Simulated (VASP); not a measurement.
Calculation: HSE06 screened hybrid, VASP's PBE PAW potentials (set 64) (plane waves; VASP).

A VASP calculation is set up with these files.

INCAR:
```
! general
SYSTEM   = B31N31
PREC     = Normal
ENCUT    = 400   ! plane-wave cut-off (eV)
LREAL    = Auto   ! projection in real space or not
LASPH    = .TRUE.
ISYM     = 0

! electronic loop
EDIFF    = 1E-5   ! SCF stop (eV)
NELM     = 50   ! most electronic steps
NELMIN   = 4
ALGO     = Normal   ! blocked Davidson

! smearing
ISMEAR   = 0   ! Gaussian
SIGMA    = 0.05   ! width (eV)

! functional
GGA      = PE   ! PBE
LHFCALC  = .TRUE.
AEXX     = 0.25
HFSCREEN = 0.2   ! 1/Angstrom
PRECFOCK = Fast

! ions
ISIF     = 0

! output
LWAVE    = .FALSE.
LCHARG   = .FALSE.
```

File POSCAR:
```
B31N31
7.2488850
  0.9999999760   0.0000000000   0.0000000000
  0.0000000000   0.9999999760   0.0000000000
  0.0000000000   0.0000000000   0.9999999760
B N
31 31
Direct
  0.5005508683   0.9996849534   0.9997566336
  0.7496553602   0.2499286321   0.9989513136
  0.7498207227   0.9989678603   0.2498408777
  0.0000986550   0.9995239091   0.9994941985
  0.2503717294   0.2492971112   0.0003957566
  0.5000755017   0.4995865043   0.9998065354
  0.7502835241   0.7492567306   0.0001534635
  0.2504691491   0.0002504578   0.2494694513
  0.5020399254   0.2465257334   0.2466375784
  0.7531871136   0.4978964746   0.2463628080
  0.5000294029   0.9999283592   0.4995239823
  0.7530064912   0.2465270245   0.4975605723
  0.7501483644   0.0002961201   0.7491208259
  0.9999187517   0.4990350327   0.9997570508
  0.2501799072   0.7493881066   0.9996243178
  0.0007813788   0.2498689527   0.2498852990
  0.2535295717   0.4997237075   0.2536753435
  0.4999457501   0.7463758586   0.2533964957
  0.9999176171   0.9997047810   0.4991235760
  0.2531444602   0.2533363673   0.5000019905
  0.7461295526   0.7463901962   0.4998162303
  0.2500324171   0.9995017615   0.7495599898
  0.4996467770   0.2533553258   0.7463957016
  0.7459806789   0.4998153761   0.7461689425
  0.9994468285   0.7491658057   0.2494308973
  0.9997497048   0.4995573656   0.4995502882
  0.2519520121   0.7477470548   0.4997147790
  0.9990795550   0.2493987735   0.7492899384
  0.2517096927   0.4994583788   0.7479692614
  0.4998949102   0.7478831453   0.7478466535
  0.0000543662   0.7494311149   0.7494422357
  0.6257591440   0.1250703406   0.1250886256
  0.8745507336   0.3739455782   0.1251128205
  0.8746196809   0.1251197952   0.3738403107
  0.1248992017   0.1249363093   0.1249972769
  0.3783907391   0.3751591333   0.1274394900
  0.6245334040   0.6213810956   0.1272423017
  0.8747381320   0.8747188481   0.1249552967
  0.3783107178   0.1273908899   0.3752781541
  0.8722947119   0.6213232435   0.3751116577
  0.6243570386   0.1273815745   0.6212422642
  0.8721082962   0.3751946442   0.6212383237
  0.8745157733   0.1249791368   0.8747079213
  0.1237319665   0.6254226364   0.1239197159
  0.3742197580   0.8759398897   0.1238419436
  0.1255145390   0.3748706257   0.3750348407
  0.3639685656   0.6358755884   0.3658707507
  0.6248126671   0.8742517381   0.3747972827
  0.1234365528   0.1237471521   0.6255797455
  0.3635158160   0.3655244921   0.6361467542
  0.6337533420   0.6360612979   0.6358554733
  0.8757890194   0.8760165331   0.6254651669
  0.3740569074   0.1236959881   0.8761227182
  0.6246580748   0.3749077047   0.8742023850
  0.8758455971   0.6254627179   0.8759395080
  0.1229945899   0.8766949812   0.3743391249
  0.1242332615   0.6245258851   0.6246314799
  0.3749323351   0.8753970577   0.6246886888
  0.1227803339   0.3741798130   0.8768325990
  0.3749189125   0.6246030260   0.8754197892
  0.6253658611   0.8768121526   0.8767278911
  0.1246945876   0.8748411560   0.8749587110
```

**KPOINTS**
```
Automatic mesh
0
Gamma
1 1 1
0 0 0
```

POTCAR, in this order: B N (PBE.64 set). Program: vasp_gam. Read from the step before: WAVECAR.

Output of the run:

### OSZICAR
```
       N       E                     dE             d eps       ncg     rms          rms(c)
DAV:   1    -0.620711045440E+03   -0.62071E+03   -0.75682E+00   312   0.834E+00    0.269E+00
DAV:   2    -0.620738739653E+03   -0.27694E-01   -0.13471E-01   344   0.109E+00    0.182E+00
DAV:   3    -0.620721144656E+03    0.17595E-01   -0.11600E-01   352   0.976E-01    0.167E+00
DAV:   4    -0.620722570362E+03   -0.14257E-02   -0.13655E-01   368   0.151E+00    0.265E+00
DAV:   5    -0.620663002369E+03    0.59568E-01   -0.10412E+00   388   0.325E+00    0.169E+00
DAV:   6    -0.620847612380E+03   -0.18461E+00   -0.10038E+00   344   0.173E+00    0.470E+00
DAV:   7    -0.620495656133E+03    0.35196E+00   -0.23465E+00   396   0.572E+00    0.200E+00
DAV:   8    -0.621399958235E+03   -0.90430E+00   -0.88833E+00   340   0.323E+00    0.903E+00
DAV:   9    -0.619928074394E+03    0.14719E+01   -0.75345E+00   388   0.957E+00    0.236E+00
DAV:  10    -0.621509238819E+03   -0.15812E+01   -0.11583E+01   340   0.472E+00    0.781E+00
DAV:  11    -0.620461908648E+03    0.10473E+01   -0.42989E+00   372   0.848E+00    0.348E+00
DAV:  12    -0.621481825132E+03   -0.10199E+01   -0.12022E+01   340   0.627E+00    0.944E+00
DAV:  13    -0.619909234539E+03    0.15726E+01   -0.71414E+00   396   0.962E+00    0.252E+00
DAV:  14    -0.621575510138E+03   -0.16663E+01   -0.13683E+01   340   0.514E+00    0.790E+00
DAV:  15    -0.620504363854E+03    0.10711E+01   -0.42089E+00   380   0.849E+00    0.357E+00
DAV:  16    -0.621420539979E+03   -0.91618E+00   -0.11156E+01   340   0.636E+00    0.932E+00
DAV:  17    -0.619937582687E+03    0.14830E+01   -0.68361E+00   396   0.949E+00    0.254E+00
DAV:  18    -0.621565871433E+03   -0.16283E+01   -0.13589E+01   340   0.515E+00    0.795E+00
DAV:  19    -0.620489217972E+03    0.10767E+01   -0.43285E+00   380   0.854E+00    0.355E+00
DAV:  20    -0.621419930568E+03   -0.93071E+00   -0.11085E+01   340   0.635E+00    0.928E+00
DAV:  21    -0.619950944013E+03    0.14690E+01   -0.68037E+00   404   0.946E+00    0.256E+00
DAV:  22    -0.621570500507E+03   -0.16196E+01   -0.13602E+01   340   0.515E+00    0.809E+00
DAV:  23    -0.620456866771E+03    0.11136E+01   -0.47721E+00   388   0.866E+00    0.358E+00
DAV:  24    -0.621422040858E+03   -0.96517E+00   -0.11052E+01   340   0.636E+00    0.920E+00
DAV:  25    -0.619973064363E+03    0.14490E+01   -0.66772E+00   404   0.941E+00    0.260E+00
DAV:  26    -0.621582950049E+03   -0.16099E+01   -0.13770E+01   340   0.521E+00    0.831E+00
DAV:  27    -0.620410581092E+03    0.11724E+01   -0.55386E+00   388   0.882E+00    0.366E+00
DAV:  28    -0.621418535408E+03   -0.10080E+01   -0.10957E+01   340   0.638E+00    0.906E+00
DAV:  29    -0.620011871119E+03    0.14067E+01   -0.63919E+00   404   0.930E+00    0.268E+00
DAV:  30    -0.621594023685E+03   -0.15822E+01   -0.13984E+01   340   0.529E+00    0.856E+00
DAV:  31    -0.620355465188E+03    0.12386E+01   -0.64196E+00   388   0.901E+00    0.377E+00
DAV:  32    -0.621412044091E+03   -0.10566E+01   -0.10825E+01   340   0.640E+00    0.888E+00
DAV:  33    -0.620063425401E+03    0.13486E+01   -0.59999E+00   404   0.916E+00    0.277E+00
DAV:  34    -0.621598351633E+03   -0.15349E+01   -0.14156E+01   340   0.539E+00    0.878E+00
DAV:  35    -0.620300048568E+03    0.12983E+01   -0.71018E+00   388   0.918E+00    0.382E+00
DAV:  36    -0.621409978518E+03   -0.11099E+01   -0.10742E+01   340   0.637E+00    0.869E+00
DAV:  37    -0.620115530725E+03    0.12944E+01   -0.56353E+00   404   0.902E+00    0.286E+00
DAV:  38    -0.621594349763E+03   -0.14788E+01   -0.14205E+01   340   0.547E+00    0.892E+00
DAV:  39    -0.620252526181E+03    0.13418E+01   -0.74506E+00   388   0.930E+00    0.379E+00
DAV:  40    -0.621416370068E+03   -0.11638E+01   -0.10771E+01   340   0.629E+00    0.856E+00
DAV:  41    -0.620156634466E+03    0.12597E+01   -0.53906E+00   404   0.892E+00    0.293E+00
DAV:  42    -0.621585689231E+03   -0.14291E+01   -0.14125E+01   340   0.555E+00    0.901E+00
DAV:  43    -0.620216107403E+03    0.13696E+01   -0.75360E+00   388   0.936E+00    0.371E+00
DAV:  44    -0.621429824199E+03   -0.12137E+01   -0.10909E+01   340   0.620E+00    0.850E+00
DAV:  45    -0.620182825472E+03    0.12470E+01   -0.52832E+00   404   0.888E+00    0.298E+00
DAV:  46    -0.621576546317E+03   -0.13937E+01   -0.13966E+01   340   0.560E+00    0.904E+00
DAV:  47    -0.620190734238E+03    0.13858E+01   -0.74731E+00   388   0.939E+00    0.361E+00
DAV:  48    -0.621446495944E+03   -0.12558E+01   -0.11115E+01   340   0.611E+00    0.850E+00
DAV:  49    -0.620195435205E+03    0.12511E+01   -0.52895E+00   404   0.888E+00    0.301E+00
DAV:  50    -0.621569399044E+03   -0.13740E+01   -0.13783E+01   340   0.565E+00
   1 F= -.62156940E+03 E0= -.62156940E+03  d E =-.794787E-09
```

### OUTCAR
```
------------------------ aborting loop EDIFF was not reached (unconverged)  ----------------------------
  volume of cell :      380.90
      direct lattice vectors                 reciprocal lattice vectors
     7.248884826  0.000000000  0.000000000     0.137952254  0.000000000  0.000000000
     0.000000000  7.248884826  0.000000000     0.000000000  0.137952254  0.000000000
     0.000000000  0.000000000  7.248884826     0.000000000  0.000000000  0.137952254
  FREE ENERGIE OF THE ION-ELECTRON SYSTEM (eV)
  ---------------------------------------------------
  free  energy   TOTEN  =      -621.5693990441 eV

  energy  without entropy=     -621.5693990433  energy(sigma->0) =     -621.56939904

  exchange ACFDT corr.  =         0.00000000  see jH, gK, PRB 81, 115126
```
(Selected blocks of OUTCAR.)

stdout:
```
...
DAV:  31    -0.620355465188E+03    0.12386E+01   -0.64196E+00   388   0.901E+00    0.377E+00
DAV:  32    -0.621412044091E+03   -0.10566E+01   -0.10825E+01   340   0.640E+00    0.888E+00
DAV:  33    -0.620063425401E+03    0.13486E+01   -0.59999E+00   404   0.916E+00    0.277E+00
DAV:  34    -0.621598351633E+03   -0.15349E+01   -0.14156E+01   340   0.539E+00    0.878E+00
DAV:  35    -0.620300048568E+03    0.12983E+01   -0.71018E+00   388   0.918E+00    0.382E+00
DAV:  36    -0.621409978518E+03   -0.11099E+01   -0.10742E+01   340   0.637E+00    0.869E+00
DAV:  37    -0.620115530725E+03    0.12944E+01   -0.56353E+00   404   0.902E+00    0.286E+00
DAV:  38    -0.621594349763E+03   -0.14788E+01   -0.14205E+01   340   0.547E+00    0.892E+00
DAV:  39    -0.620252526181E+03    0.13418E+01   -0.74506E+00   388   0.930E+00    0.379E+00
DAV:  40    -0.621416370068E+03   -0.11638E+01   -0.10771E+01   340   0.629E+00    0.856E+00
DAV:  41    -0.620156634466E+03    0.12597E+01   -0.53906E+00   404   0.892E+00    0.293E+00
DAV:  42    -0.621585689231E+03   -0.14291E+01   -0.14125E+01   340   0.555E+00    0.901E+00
DAV:  43    -0.620216107403E+03    0.13696E+01   -0.75360E+00   388   0.936E+00    0.371E+00
DAV:  44    -0.621429824199E+03   -0.12137E+01   -0.10909E+01   340   0.620E+00    0.850E+00
DAV:  45    -0.620182825472E+03    0.12470E+01   -0.52832E+00   404   0.888E+00    0.298E+00
DAV:  46    -0.621576546317E+03   -0.13937E+01   -0.13966E+01   340   0.560E+00    0.904E+00
DAV:  47    -0.620190734238E+03    0.13858E+01   -0.74731E+00   388   0.939E+00    0.361E+00
DAV:  48    -0.621446495944E+03   -0.12558E+01   -0.11115E+01   340   0.611E+00    0.850E+00
DAV:  49    -0.620195435205E+03    0.12511E+01   -0.52895E+00   404   0.888E+00    0.301E+00
DAV:  50    -0.621569399044E+03   -0.13740E+01   -0.13783E+01   340   0.565E+00

 -----------------------------------------------------------------------------
|                                                                             |
|           W    W    AA    RRRRR   N    N  II  N    N   GGGG   !!!           |
|           W    W   A  A   R    R  NN   N  II  NN   N  G    G  !!!           |
|           W    W  A    A  R    R  N N  N  II  N N  N  G       !!!           |
|           W WW W  AAAAAA  RRRRR   N  N N  II  N  N N  G  GGG   !            |
|           WW  WW  A    A  R   R   N   NN  II  N   NN  G    G                |
|           W    W  A    A  R    R  N    N  II  N    N   GGGG   !!!           |
|                                                                             |
|     The electronic self-consistency was not achieved in the given           |
|     number of steps (NELM). The forces and other quantities evaluated       |
|     might not be reliable so examine the results carefully. If you find     |
|     spurious results, we suggest increasing NELM, if you were close to      |
|     convergence or switching to a different ALGO or adjusting the           |
|     density mixing parameters otherwise.                                    |
|                                                                             |
 -----------------------------------------------------------------------------

   1 F= -.62156940E+03 E0= -.62156940E+03  d E =-.794787E-09
```

The run did not converge; its last values are not results.

The supercell is sampled at Γ alone, which is coarse: total energies, pressure and levels can be off, energies of defects by several tenths of an eV.

The cell is a supercell with a defect, built from BN (zinc blende): vac_B-vac_N. The cell's shape comes from a PBE relaxation. The run is not spin-polarised, so no state with unpaired spins was tried.
